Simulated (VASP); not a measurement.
VASP runs on PrS (space group Fm-3m) share one base input (PBE GGA, plane waves, VASP's PBE PAW potentials (set 64)) and change the settings named in each case.

### POSCAR
```
PrS
5.807180
  0.0000000000   0.5000000000   0.5000000000
  0.5000000000   0.0000000000   0.5000000000
  0.5000000000   0.5000000000   0.0000000000
Pr S
1 1
Cart
  0.0000000000   0.0000000000   0.0000000000
  0.5000000000   0.5000000000   0.5000000000
```

### INCAR
```
SYSTEM = PrS
PREC = Accurate
ENCUT = 400
EDIFF = 1E-6
NELM = 100
ALGO = Normal
LREAL = .FALSE.
LASPH = .TRUE.
ISMEAR = 1
SIGMA = 0.1
GGA = PE
LMAXMIX = 6
LWAVE = .FALSE.
LCHARG = .FALSE.
ISIF = 2
```

File KPOINTS:
```
Automatic mesh
0
Gamma
10 10 10
0 0 0
```

POTCAR, in this order: Pr_3 S (PBE.64 set). Program: vasp_std.

```tsv
change	E(σ→0) (eV/atom)	pressure (GPa)	plane waves
base run	-6.4507	-0.12	908
ENCUT = 175	-6.4421	-5.00	271
ENCUT = 200	-6.4378	-2.79	332
ENCUT = 325	-6.4497	-0.17	666
ENCUT = 425	-6.4507	-0.12	990
ENCUT = 475	-6.4507	-0.13	1179
ENCUT = 500	-6.4508	-0.12	1266
ENCUT = 725	-6.4510	-0.09	2200
```
 The 4f electrons are frozen in the core of the lanthanide potential, so 4f levels and their magnetism are missing.

Left out are runs that ran out of time, are held back, or changed the cell or the kind of run, fixed moments of cells without a moment, rows past the twelfth, gaps on odd meshes, pressures of charged cells and columns that move by less than the noise.

The structure comes from a computed database's PrS entry (Fm-3m); how it stands against other phases isn't given here. The cell was not relaxed at this level. The electron count is odd and the run is not spin-polarised, which forces a metal.
